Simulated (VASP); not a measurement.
VASP runs on Mo (bcc) share one base input (PBE GGA, plane waves, VASP's PBE PAW potentials (set 64)) and change the settings named in each case.

INCAR:
```
! general
SYSTEM  = Mo
PREC    = Accurate
ENCUT   = 400
LREAL   = .False.
LASPH   = .True.

! electronic loop
EDIFF   = 1E-6
NELM    = 100
ALGO    = Normal
LMAXMIX = 4

! smearing
ISMEAR  = 1
SIGMA   = 0.1

! functional
GGA     = PE

! ions
ISIF    = 2

! output
LWAVE   = .False.
LCHARG  = .False.
```

POSCAR:
```
Mo
1
   -1.5937660000     1.5980120000     1.5751330000
    1.5937660000    -1.5980120000     1.5751330000
    1.5937660000     1.5980120000    -1.5751330000
Mo
1
Direct
  0.0000000000   0.0000000000   0.0000000000
```

**KPOINTS**
```
Automatic mesh
0
Gamma
15 15 15
0 0 0
```

POTCAR, in this order: Mo_sv (PBE.64 set). Program: vasp_std.

```json
[
 {"change": "base run", "E(σ→0) (eV/atom)": "-10.9270", "pressure (GPa)": "-4.28", "−TS (eV)": "-0.0003", "irreducible k-points": "512"},
 {"change": "KPOINTS 1×1×1 Γ-centred mesh", "E(σ→0) (eV/atom)": "-10.4504", "pressure (GPa)": "127.66", "−TS (eV)": "-0.0717", "irreducible k-points": "1"},
 {"change": "KPOINTS 2×2×2 Γ-centred mesh", "E(σ→0) (eV/atom)": "-9.6946", "pressure (GPa)": "4.84", "−TS (eV)": "-0.0140", "irreducible k-points": "5"},
 {"change": "KPOINTS 7×7×7 Γ-centred mesh", "E(σ→0) (eV/atom)": "-10.8938", "pressure (GPa)": "-3.87", "−TS (eV)": "-0.0012", "irreducible k-points": "64"},
 {"change": "KPOINTS 10×10×10 Γ-centred mesh", "E(σ→0) (eV/atom)": "-10.9124", "pressure (GPa)": "-4.89", "−TS (eV)": "-0.0002", "irreducible k-points": "171"},
 {"change": "KPOINTS 16×16×16 Γ-centred mesh", "E(σ→0) (eV/atom)": "-10.9340", "pressure (GPa)": "-4.65", "−TS (eV)": "0.0004", "irreducible k-points": "621"},
 {"change": "KPOINTS 17×17×17 Γ-centred mesh", "E(σ→0) (eV/atom)": "-10.9320", "pressure (GPa)": "-4.39", "−TS (eV)": "0.0002", "irreducible k-points": "729"},
 {"change": "KPOINTS 19×19×19 Γ-centred mesh", "E(σ→0) (eV/atom)": "-10.9295", "pressure (GPa)": "-4.46", "−TS (eV)": "-0.0001", "irreducible k-points": "1000"}
]
```

Left out are runs that ran out of time, are held back, or changed the cell or the kind of run, fixed moments of cells without a moment, rows past the twelfth, gaps on odd meshes, pressures of charged cells and columns that move by less than the noise.

The compound is Mo in the bcc structure. The cell was not relaxed at this level, it is distorted from the ideal structure.
